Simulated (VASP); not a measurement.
# MnSi (Brownleeite) with PBEsol + U: from relaxation to properties, part 5 of 11

Aim: relax MnSi (Brownleeite) with PBEsol + U, compute its properties on that cell and hold them against experiment. The start is a cell from a database of measured crystal structures.

VASP 6.6.1; PBEsol, DFT+U (Mn d 4 eV), spin-polarised from a ferromagnetic start; plane waves and PAW (Mn_pv, Si).

Still holding for the runs below: The magnetic state follows from one typed start and may not be the lowest. A U on the itinerant d states of such a compound is hard to justify; it moves the bands at the Fermi level and favours large moments.

So far, moment of the cell, from the last line of the log (μB): step 2 (full relaxation (PBEsol + U)) 13.7; step 3 (second relaxation) 13.7.

### 5. Band structure (PBEsol + U)

The mesh alone shows little of the dispersion and can miss band extrema, so KPOINTS_OPT adds a path through the symmetry points after the self-consistent cycle.

INCAR reads:

```
SYSTEM = MnSi
PREC = Accurate
ENCUT = 400
EDIFF = 1E-06
NELM = 100
ISMEAR = 0
SIGMA = 0.05
LREAL = .FALSE.
ALGO = Normal
GGA = PS
NBANDS = 67
ISPIN = 2
MAGMOM = 3.744 3.744 3.744 3.744 -0.168 -0.168 -0.168 -0.168
LDAU = .TRUE.
LDAUTYPE = 2
LDAUL = 2 -1
LDAUU = 4 0
LDAUJ = 0 0
LDAUPRINT = 1
LASPH = .TRUE.
LMAXMIX = 4
LORBIT = 11
LWAVE = .FALSE.
LCHARG = .FALSE.
KPAR = 4
```

POSCAR reads:

```
MnSi
1.0
    4.8489903737      0.0000000000      0.0000000000
    0.0000000000      4.8489903737      0.0000000000
    0.0000000000      0.0000000000      4.8489903737
Mn Si
4 4
Direct
    0.1448307266      0.1448307266      0.1448307266
    0.3551692734      0.8551692734      0.6448307266
    0.6448307266      0.3551692734      0.8551692734
    0.8551692734      0.6448307266      0.3551692734
    0.8450871908      0.8450871908      0.8450871908
    0.6549128092      0.1549128092      0.3450871908
    0.3450871908      0.6549128092      0.1549128092
    0.1549128092      0.3450871908      0.6549128092
```

KPOINTS reads:

```
Automatic mesh
0
Gamma
6 6 6
0 0 0
```

KPOINTS_OPT reads:

```
Line mode
12
Line-mode
Reciprocal
  0.00000000   0.00000000   0.00000000 GAMMA
  0.00000000   0.50000000   0.00000000 X

  0.00000000   0.50000000   0.00000000 X
  0.50000000   0.50000000   0.00000000 M

  0.50000000   0.50000000   0.00000000 M
  0.00000000   0.00000000   0.00000000 GAMMA

  0.00000000   0.00000000   0.00000000 GAMMA
  0.50000000   0.50000000   0.50000000 R

  0.50000000   0.50000000   0.50000000 R
  0.00000000   0.50000000   0.00000000 X

  0.50000000   0.50000000   0.00000000 M
  0.50000000   0.50000000   0.50000000 R
```

PAW data sets: Mn_pv and Si (PBE family, release 64).

Command:

```bash
> mpirun -np 4 vasp_std
```

Log:

```text
[... set-up lines as in an earlier step ...]
 entering main loop
       N       E                     dE             d eps       ncg     rms          rms(c)
DAV:   1     0.680450122002E+03    0.68045E+03   -0.28765E+04  6560   0.957E+02
DAV:   2    -0.318958865902E+01   -0.68364E+03   -0.63499E+03  6432   0.319E+02
DAV:   3    -0.534737526392E+02   -0.50284E+02   -0.48038E+02  7078   0.985E+01
DAV:   4    -0.544942939383E+02   -0.10205E+01   -0.10141E+01  7304   0.136E+01
DAV:   5    -0.545080337556E+02   -0.13740E-01   -0.13737E-01  7189   0.170E+00    0.284E+01
DAV:   6    -0.559477768360E+02   -0.14397E+01   -0.36053E+01  7077   0.514E+01    0.335E+01
DAV:   7    -0.506942195166E+02    0.52536E+01   -0.12152E+01  7161   0.288E+01    0.110E+01
DAV:   8    -0.510790322901E+02   -0.38481E+00   -0.66172E-01  7485   0.351E+00    0.684E+00
DAV:   9    -0.510339507577E+02    0.45082E-01   -0.26989E-01  7818   0.341E+00    0.503E+00
DAV:  10    -0.511432827803E+02   -0.10933E+00   -0.10840E-01  7028   0.199E+00    0.283E+00
DAV:  11    -0.511795307711E+02   -0.36248E-01   -0.26493E-02  7526   0.107E+00    0.721E-01
DAV:  12    -0.511803905535E+02   -0.85978E-03   -0.74146E-03  7095   0.327E-01    0.401E-01
DAV:  13    -0.511809101404E+02   -0.51959E-03   -0.63921E-04  7247   0.117E-01    0.128E-01
DAV:  14    -0.511809273349E+02   -0.17195E-04   -0.17393E-04  7040   0.617E-02    0.568E-02
DAV:  15    -0.511809384474E+02   -0.11113E-04   -0.51962E-05  7228   0.205E-02    0.354E-02
DAV:  16    -0.511809448504E+02   -0.64030E-05   -0.92873E-06  6744   0.179E-02    0.131E-02
DAV:  17    -0.511809462547E+02   -0.14043E-05   -0.20011E-06  4892   0.574E-03    0.104E-02
DAV:  18    -0.511809463517E+02   -0.96974E-07   -0.10084E-06  3757   0.427E-03
   1 F= -.51180946E+02 E0= -.51178397E+02  d E =-.509936E-02  mag=    13.6746
 Start KPOINTS_OPT (optional k-point list driver)
k-point batch [1-24\72]
       N       E                     dE             ncg
DAV:   1     0.364854523871E+03   -0.23572E+05     6640
DAV:   2    -0.156941943797E+05   -0.16059E+05     6432
DAV:   3    -0.168705035051E+05   -0.11763E+04     7063
DAV:   4    -0.168944160000E+05   -0.23912E+02     7385
DAV:   5    -0.168947489261E+05   -0.33293E+00     7224
DAV:   6    -0.168947576452E+05   -0.87191E-02     7392
DAV:   7    -0.168947579761E+05   -0.33090E-03     7208
DAV:   8    -0.168947579912E+05   -0.15052E-04     6603
DAV:   9    -0.168947579919E+05   -0.74975E-06     4600
[...]
k-point batch [49-72\72]
       N       E                     dE             ncg
DAV:   1     0.451779252174E+03   -0.39213E+05     6552
DAV:   2    -0.156802025119E+05   -0.16132E+05     6440
DAV:   3    -0.168670064782E+05   -0.11868E+04     7090
DAV:   4    -0.168924272184E+05   -0.25421E+02     7223
DAV:   5    -0.168927767941E+05   -0.34958E+00     7194
DAV:   6    -0.168927858048E+05   -0.90106E-02     7225
DAV:   7    -0.168927861453E+05   -0.34055E-03     7300
DAV:   8    -0.168927861609E+05   -0.15558E-04     6589
DAV:   9    -0.168927861616E+05   -0.74601E-06     4550
```

The job ended after 4 min (4 MPI ranks of AMD EPYC 7R13 (Zen 3), shared host; peak memory 1.6 GiB).

OUTCAR, selected parts (step 5):

```text
   k-points           NKPTS =     24   k-points in BZ     NKDIM =     24   number of bands    NBANDS=     67

   NELECT =      68.0000    total number of electrons

atom =   1  type =  1  l = 2

 onsite density matrix

spin component  1

  0.8832 -0.0104 -0.0028 -0.0104 -0.0001
 -0.0104  0.8832  0.0014 -0.0104 -0.0024
 -0.0028  0.0014  0.8748  0.0013 -0.0000
 -0.0104 -0.0104  0.0013  0.8832  0.0024
 -0.0001 -0.0024 -0.0000  0.0024  0.8748

spin component  2

  0.1236  0.0063 -0.0054  0.0063  0.0109
  0.0063  0.1236 -0.0068  0.0063 -0.0101
 -0.0054 -0.0068  0.1432  0.0121  0.0000
  0.0063  0.0063  0.0121  0.1236 -0.0008
  0.0109 -0.0101  0.0000 -0.0008  0.1432

 occupancies and eigenvectors

  o =  0.1105  v =  0.0000  0.0000  0.0000  0.0000  0.0000 -0.7293  0.4871 -0.1093  0.2422  0.4003      0.0000  0.0000  0.0000  0.0000  0.0000  0.0000  0.0000  0.0000  0.0000  0.0000
  o =  0.1105  v =  0.0000  0.0000  0.0000  0.0000  0.0000 -0.1414 -0.5609 -0.4003  0.7023 -0.1093      0.0000  0.0000  0.0000  0.0000  0.0000  0.0000  0.0000  0.0000  0.0000  0.0000
  o =  0.1362  v =  0.0000  0.0000  0.0000  0.0000  0.0000 -0.5774 -0.5774 -0.0000 -0.5774 -0.0000      0.0000  0.0000  0.0000  0.0000  0.0000  0.0000  0.0000  0.0000  0.0000  0.0000
  o =  0.1499  v =  0.0000  0.0000  0.0000  0.0000  0.0000  0.3263 -0.2421 -0.1682 -0.0843  0.8942      0.0000  0.0000  0.0000  0.0000  0.0000  0.0000  0.0000  0.0000  0.0000  0.0000
  o =  0.1499  v =  0.0000  0.0000  0.0000  0.0000  0.0000 -0.0911 -0.2371  0.8942  0.3282  0.1682      0.0000  0.0000  0.0000  0.0000  0.0000  0.0000  0.0000  0.0000  0.0000  0.0000
  o =  0.8625  v =  0.5774  0.5774 -0.0000  0.5774  0.0000  0.0000  0.0000  0.0000  0.0000  0.0000      0.0000  0.0000  0.0000  0.0000  0.0000  0.0000  0.0000  0.0000  0.0000  0.0000
  o =  0.8742  v =  0.1420 -0.0743  0.9847 -0.0677 -0.0049  0.0000  0.0000  0.0000  0.0000  0.0000      0.0000  0.0000  0.0000  0.0000  0.0000  0.0000  0.0000  0.0000  0.0000  0.0000
  o =  0.8742  v =  0.0038  0.1211  0.0049 -0.1249  0.9847  0.0000  0.0000  0.0000  0.0000  0.0000      0.0000  0.0000  0.0000  0.0000  0.0000  0.0000  0.0000  0.0000  0.0000  0.0000
  o =  0.8942  v = -0.7998  0.3286  0.1727  0.4712  0.0216  0.0000  0.0000  0.0000  0.0000  0.0000      0.0000  0.0000  0.0000  0.0000  0.0000  0.0000  0.0000  0.0000  0.0000  0.0000
  o =  0.8942  v =  0.0824 -0.7338 -0.0216  0.6515  0.1727  0.0000  0.0000  0.0000  0.0000  0.0000      0.0000  0.0000  0.0000  0.0000  0.0000  0.0000  0.0000  0.0000  0.0000  0.0000

atom =   2  type =  1  l = 2

 onsite density matrix

spin component  1

  0.8832  0.0104 -0.0028  0.0104 -0.0001
  0.0104  0.8832 -0.0014 -0.0104  0.0024
 -0.0028 -0.0014  0.8748 -0.0013  0.0000
  0.0104 -0.0104 -0.0013  0.8832 -0.0024
 -0.0001  0.0024  0.0000 -0.0024  0.8748

spin component  2

  0.1236 -0.0063 -0.0054 -0.0063  0.0109
 -0.0063  0.1236  0.0068  0.0063  0.0101
 -0.0054  0.0068  0.1432 -0.0121  0.0000
 -0.0063  0.0063 -0.0121  0.1236  0.0008
  0.0109  0.0101  0.0000  0.0008  0.1432

 occupancies and eigenvectors

  o =  0.1105  v =  0.0000  0.0000  0.0000  0.0000  0.0000  0.4311 -0.3084  0.4096  0.7395 -0.0665      0.0000  0.0000  0.0000  0.0000  0.0000  0.0000  0.0000  0.0000  0.0000  0.0000
  o =  0.1105  v =  0.0000  0.0000  0.0000  0.0000  0.0000 -0.6050 -0.6758  0.0665  0.0708  0.4096      0.0000  0.0000  0.0000  0.0000  0.0000  0.0000  0.0000  0.0000  0.0000  0.0000
  o =  0.1362  v =  0.0000  0.0000  0.0000  0.0000  0.0000  0.5774 -0.5774  0.0000 -0.5774  0.0000      0.0000  0.0000  0.0000  0.0000  0.0000  0.0000  0.0000  0.0000  0.0000  0.0000
  o =  0.1499  v =  0.0000  0.0000  0.0000  0.0000  0.0000  0.1396 -0.1976 -0.9093  0.3372 -0.0304      0.0000  0.0000  0.0000  0.0000  0.0000  0.0000  0.0000  0.0000  0.0000  0.0000
  o =  0.1499  v =  0.0000  0.0000  0.0000  0.0000  0.0000 -0.3087 -0.2753  0.0304 -0.0335 -0.9093      0.0000  0.0000  0.0000  0.0000  0.0000  0.0000  0.0000  0.0000  0.0000  0.0000
[...]
onsite density matrix

spin component  1

  0.8832 -0.0104  0.0028  0.0104  0.0001
 -0.0104  0.8832 -0.0014  0.0104  0.0024
  0.0028 -0.0014  0.8748  0.0013  0.0000
  0.0104  0.0104  0.0013  0.8832  0.0024
  0.0001  0.0024  0.0000  0.0024  0.8748

spin component  2

  0.1236  0.0063  0.0054 -0.0063 -0.0109
  0.0063  0.1236  0.0068 -0.0063  0.0101
  0.0054  0.0068  0.1432  0.0121 -0.0000
 -0.0063 -0.0063  0.0121  0.1236 -0.0008
 -0.0109  0.0101 -0.0000 -0.0008  0.1432

 occupancies and eigenvectors

  o =  0.1105  v =  0.0000  0.0000  0.0000  0.0000  0.0000  0.5504  0.1568 -0.3859  0.7073  0.1525      0.0000  0.0000  0.0000  0.0000  0.0000  0.0000  0.0000  0.0000  0.0000  0.0000
  o =  0.1105  v =  0.0000  0.0000  0.0000  0.0000  0.0000 -0.4989  0.7261 -0.1525  0.2272 -0.3859      0.0000  0.0000  0.0000  0.0000  0.0000  0.0000  0.0000  0.0000  0.0000  0.0000
  o =  0.1362  v =  0.0000  0.0000  0.0000  0.0000  0.0000 -0.5774 -0.5774  0.0000  0.5774  0.0000      0.0000  0.0000  0.0000  0.0000  0.0000  0.0000  0.0000  0.0000  0.0000  0.0000
  o =  0.1499  v =  0.0000  0.0000  0.0000  0.0000  0.0000 -0.1593 -0.1793 -0.9094 -0.3386  0.0285      0.0000  0.0000  0.0000  0.0000  0.0000  0.0000  0.0000  0.0000  0.0000  0.0000
  o =  0.1499  v =  0.0000  0.0000  0.0000  0.0000  0.0000  0.2990 -0.2875 -0.0285  0.0116 -0.9094      0.0000  0.0000  0.0000  0.0000  0.0000  0.0000  0.0000  0.0000  0.0000  0.0000
  o =  0.8625  v = -0.5774 -0.5774 -0.0000  0.5774 -0.0000  0.0000  0.0000  0.0000  0.0000  0.0000      0.0000  0.0000  0.0000  0.0000  0.0000  0.0000  0.0000  0.0000  0.0000  0.0000
  o =  0.8742  v =  0.0026 -0.1243 -0.0395 -0.1217  0.9839  0.0000  0.0000  0.0000  0.0000  0.0000      0.0000  0.0000  0.0000  0.0000  0.0000  0.0000  0.0000  0.0000  0.0000  0.0000
  o =  0.8742  v = -0.1421  0.0688  0.9839 -0.0733  0.0395  0.0000  0.0000  0.0000  0.0000  0.0000      0.0000  0.0000  0.0000  0.0000  0.0000  0.0000  0.0000  0.0000  0.0000  0.0000
  o =  0.8942  v = -0.6490  0.7355 -0.1427  0.0865  0.0997  0.0000  0.0000  0.0000  0.0000  0.0000      0.0000  0.0000  0.0000  0.0000  0.0000  0.0000  0.0000  0.0000  0.0000  0.0000
  o =  0.8942  v = -0.4746 -0.3248 -0.0997 -0.7994 -0.1427  0.0000  0.0000  0.0000  0.0000  0.0000      0.0000  0.0000  0.0000  0.0000  0.0000  0.0000  0.0000  0.0000  0.0000  0.0000

 E-fermi :   9.1720

 spin component 1
 k-point     1 :       0.0000    0.0000    0.0000
  band No.  band energies     occupation
    ...
     35       6.0924      1.00000
     36       6.0924      1.00000
     37       6.6970      1.00000
     38       6.6970      1.00000
     39       6.6970      1.00000
     40       9.5780      0.00000
     41       9.5780      0.00000
     42       9.5780      0.00000
     43      10.3829      0.00000
     44      10.3829      0.00000
    ...

 k-point     2 :       0.1667    0.0000    0.0000
  band No.  band energies     occupation
    ...
     37       6.6451      1.00000
     38       6.6808      1.00000
     39       7.7054      1.00000
     40       8.7101      1.00000
     41       9.0358      0.99994
     42       9.5315      0.00000
     43       9.6529      0.00000
     44      10.7451      0.00000
     45      11.2274      0.00000
     46      11.3179      0.00000
    ...

  Total        0.0715779      0.0715779      0.0715779      0.0000000      0.0000000      0.0000000
  in kB        1.0058548      1.0058548      1.0058548      0.0000000      0.0000000      0.0000000
  external PRESSURE =       1.0058548 kB  Pullay stress =       0.0000000 kB

 POSITION                                       TOTAL-FORCE (eV/Angst)
 -----------------------------------------------------------------------------------
      0.70228      0.70228      0.70228         0.001758      0.001758      0.001758
      1.72221      4.14671      3.12678        -0.001758     -0.001758      0.001758
      3.12678      1.72221      4.14671         0.001758     -0.001758     -0.001758
      4.14671      3.12678      1.72221        -0.001758      0.001758     -0.001758
      4.09782      4.09782      4.09782        -0.000017     -0.000017     -0.000017
      3.17567      0.75117      1.67332         0.000017      0.000017     -0.000017
      1.67332      3.17567      0.75117        -0.000017      0.000017      0.000017
      0.75117      1.67332      3.17567         0.000017     -0.000017      0.000017
 -----------------------------------------------------------------------------------
    total drift:                               -0.000001     -0.000001      0.000000

  FREE ENERGIE OF THE ION-ELECTRON SYSTEM (eV)
  ---------------------------------------------------
  free  energy   TOTEN  =       -51.1809463517 eV

  energy  without entropy=      -51.1758469908  energy(sigma->0) =      -51.17839667

[... 11 parts as in an earlier step ...]

[... 11 further parts left out ...]
```

This step gave:

| Item | Value |
| --- | --- |
| SCF cycles | 18 |
| bands | 67 |
| pressure | 0.1006 GPa |

Spin up. The electronic bands at the labelled points (eV, zero at the Fermi level; # counts the bands kept):

| point | #26 | #27 | #28 | #29 | #30 | #31 | #32 | #33 |
| --- | --- | --- | --- | --- | --- | --- | --- | --- |
| Γ | -2.48 | -2.48 | 0.41 | 0.41 | 0.41 | 1.21 | 1.21 | 1.80 |
| 0.45 of the way | -2.49 | -0.98 | -0.69 | -0.38 | -0.02 | 0.34 | 1.74 | 2.21 |
| X | -2.63 | -1.10 | -1.10 | -0.88 | -0.88 | 2.19 | 2.19 | 2.65 |
| 0.45 of the way | -2.56 | -1.16 | -1.16 | 0.25 | 0.25 | 0.97 | 0.97 | 1.80 |
| M | -1.70 | -1.69 | -1.69 | -0.31 | -0.31 | 0.55 | 0.55 | 3.60 |
| 0.45 of the way | -2.47 | -1.17 | -0.61 | -0.25 | 0.37 | 0.54 | 1.23 | 1.84 |
| Γ | -2.48 | -2.48 | 0.41 | 0.41 | 0.41 | 1.21 | 1.21 | 1.80 |
| 0.45 of the way | -2.33 | -1.87 | -0.74 | -0.30 | 0.86 | 0.87 | 1.65 | 1.90 |
| R | -2.84 | -2.84 | -2.84 | 3.27 | 3.27 | 3.27 | 3.27 | 3.98 |
| 0.55 of the way | -2.93 | -1.23 | -1.23 | 0.18 | 0.18 | 1.58 | 1.58 | 3.07 |
| X | -2.63 | -1.10 | -1.10 | -0.88 | -0.88 | 2.19 | 2.19 | 2.65 |
| jump to M | -1.70 | -1.69 | -1.69 | -0.31 | -0.31 | 0.55 | 0.55 | 3.60 |
| 0.55 of the way | -2.72 | -2.38 | -2.38 | 1.39 | 1.39 | 2.52 | 2.52 | 3.97 |
| R | -2.84 | -2.84 | -2.84 | 3.27 | 3.27 | 3.27 | 3.27 | 3.98 |

Of the projections kept (Mn, Si), the largest for each band there; the rest of the weight can lie on other orbitals:

| point | #26 | #27 | #28 | #29 | #30 | #31 | #32 | #33 |
| --- | --- | --- | --- | --- | --- | --- | --- | --- |
| Γ | Mn 0.90 | Mn 0.90 | Si 0.55 | Si 0.55 | Si 0.55 | Mn 0.58 | Mn 0.58 | Mn 0.63 |
| X | Mn 0.82 | Mn 0.81 | Mn 0.81 | Mn 0.76 | Mn 0.76 | Si 0.54 | Si 0.54 | Mn 0.50 |
| M | Mn 0.70 | Mn 0.72 | Mn 0.72 | Mn 0.68 | Mn 0.68 | Mn 0.70 | Mn 0.70 | Si 0.57 |
| Γ | Mn 0.90 | Mn 0.90 | Si 0.55 | Si 0.55 | Si 0.55 | Mn 0.58 | Mn 0.58 | Mn 0.63 |
| R | Mn 0.94 | Mn 0.94 | Mn 0.94 | Si 0.80 | Si 0.80 | Si 0.80 | Si 0.80 | Si 0.69 |
| X | Mn 0.82 | Mn 0.81 | Mn 0.81 | Mn 0.76 | Mn 0.76 | Si 0.54 | Si 0.54 | Mn 0.50 |

Spin down. The electronic bands at the labelled points (eV, zero at the Fermi level; # counts the bands kept):

| point | #13 | #14 | #15 | #16 | #17 | #18 | #19 | #20 |
| --- | --- | --- | --- | --- | --- | --- | --- | --- |
| Γ | -0.89 | -0.80 | -0.80 | -0.80 | 0.02 | 0.02 | 0.02 | 2.27 |
| 0.45 of the way | -0.99 | -0.49 | -0.40 | -0.36 | 0.06 | 0.14 | 0.25 | 1.93 |
| X | -0.51 | -0.51 | -0.27 | -0.27 | 0.20 | 0.20 | 1.38 | 1.38 |
| 0.45 of the way | -1.05 | -1.05 | 0.07 | 0.07 | 0.61 | 0.61 | 1.47 | 1.47 |
| M | -0.55 | -0.55 | 0.38 | 0.38 | 1.15 | 1.15 | 1.41 | 1.41 |
| 0.45 of the way | -1.01 | -0.67 | -0.24 | 0.02 | 0.39 | 0.51 | 0.97 | 1.71 |
| Γ | -0.89 | -0.80 | -0.80 | -0.80 | 0.02 | 0.02 | 0.02 | 2.27 |
| 0.45 of the way | -0.96 | -0.81 | -0.56 | 0.02 | 0.62 | 0.64 | 0.90 | 1.73 |
| R | -0.42 | -0.42 | -0.42 | -0.42 | 1.70 | 1.70 | 1.70 | 1.70 |
| 0.55 of the way | -0.81 | -0.81 | -0.02 | -0.02 | 0.84 | 0.84 | 1.52 | 1.52 |
| X | -0.51 | -0.51 | -0.27 | -0.27 | 0.20 | 0.20 | 1.38 | 1.38 |
| jump to M | -0.55 | -0.55 | 0.38 | 0.38 | 1.15 | 1.15 | 1.41 | 1.41 |
| 0.55 of the way | -0.44 | -0.44 | 0.09 | 0.09 | 1.39 | 1.39 | 1.57 | 1.57 |
| R | -0.42 | -0.42 | -0.42 | -0.42 | 1.70 | 1.70 | 1.70 | 1.70 |

Of the projections kept (Mn, Si), the largest for each band there; the rest of the weight can lie on other orbitals:

| point | #13 | #14 | #15 | #16 | #17 | #18 | #19 | #20 |
| --- | --- | --- | --- | --- | --- | --- | --- | --- |
| Γ | Mn 0.76 | Mn 0.70 | Mn 0.70 | Mn 0.70 | Mn 0.98 | Mn 0.98 | Mn 0.98 | Mn 0.96 |
| X | Mn 0.78 | Mn 0.78 | Mn 0.84 | Mn 0.84 | Mn 0.85 | Mn 0.85 | Mn 0.95 | Mn 0.95 |
| M | Mn 0.85 | Mn 0.85 | Mn 0.83 | Mn 0.83 | Mn 0.92 | Mn 0.92 | Mn 0.98 | Mn 0.98 |
| Γ | Mn 0.76 | Mn 0.70 | Mn 0.70 | Mn 0.70 | Mn 0.98 | Mn 0.98 | Mn 0.98 | Mn 0.96 |
| R | Mn 0.77 | Mn 0.77 | Mn 0.77 | Mn 0.77 | Mn 0.93 | Mn 0.93 | Mn 0.93 | Mn 0.93 |
| X | Mn 0.78 | Mn 0.78 | Mn 0.84 | Mn 0.84 | Mn 0.85 | Mn 0.85 | Mn 0.95 | Mn 0.95 |

There is no gap at this level.

Spin up: of the bands kept, 3 cross the Fermi level on this path. Spin down: of the bands kept, 3 cross the Fermi level on this path.

[end of part 5 of 11]

[Lines on the potential files, build, host, timing and source positions are cut from VASP's logs without a mark.]

[Logs are printed without paths, hosts, clocks, repeated set-up lines and the standing remarks that a program may print on its own settings, such as how far it seeks lower states.]

[Hosts, paths, dates, database ids (printed as entryN), source tags and the programs' standing remarks are cut or masked in the printed files.]

[A measured line is paired with the nearest computed mode of its activity, which favours agreement.]

[In band tables of VASP the shares of atoms and orbitals are scaled to a sum of 1 inside the atoms' spheres.]
